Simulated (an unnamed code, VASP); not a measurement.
# Two plane-wave programs on LiHfO2

```
Li Hf O
1.0
     3.38327    0.00000    0.00000
     0.00000    2.09446    2.79959
     0.00000   -2.09446    2.79959
Li Hf O
1 1 2
Cartesian
  1.6916 0.0000 3.4185
  0.0000 0.0000 0.0014
  1.6916 -0.6388 1.6832
  1.6916 0.6388 1.6832
```

Change from the starting cell: species swapped into the TbNiC2 type (Amm2, No. 38).

Alike in both runs: task single point; functional PBE; k mesh 6 × 6 × 6; occupations gaussian, width 0.1 eV; no spin polarisation.

|  | VASP | unnamed code |
| --- | --- | --- |
| version | VASP 6.6.1 | unnamed code |
| potentials or method | VASP PAW PBE potentials, release 64 (Li_sv, Hf_pv, O) | scalar-relativistic, plane waves, PAW |
| plane-wave cutoff (eV) | 520 | 420 |
| valence electrons in the cell | 25 | 41 |

```tsv
	VASP	unnamed code	unnamed code less VASP
gap on the k mesh at the Fermi level (eV)	none	none	-
rms of the force components (eV/Å)	4.360	4.079	-0.2808
```

Atom by atom the forces differ by 0.282 eV/Å (rms over components). A gap of «none» marks a metal or a gap that the smearing closes. The two sets of potentials don't hold the same shells in valence.

Caveats: an odd number of electrons without spin polarisation forces a metal; a magnetic or distorted state may lie lower. The runs have no spin-orbit coupling, so splittings on Hf are missing.

Run times:

- unnamed code: 4.9 s of wall time on 1 thread of an Intel Xeon Platinum 8259CL (Skylake/Cascade Lake), started by `dft run input.yaml --threads 1 --pin off --max-ram 2560MiB --backend cpu --events-out ev --progress --plain --runs-dir out`.

Each time is that of a single run on a host shared with other jobs, which can slow it. A time includes anything else that the run computed. The unnamed code was a development build.
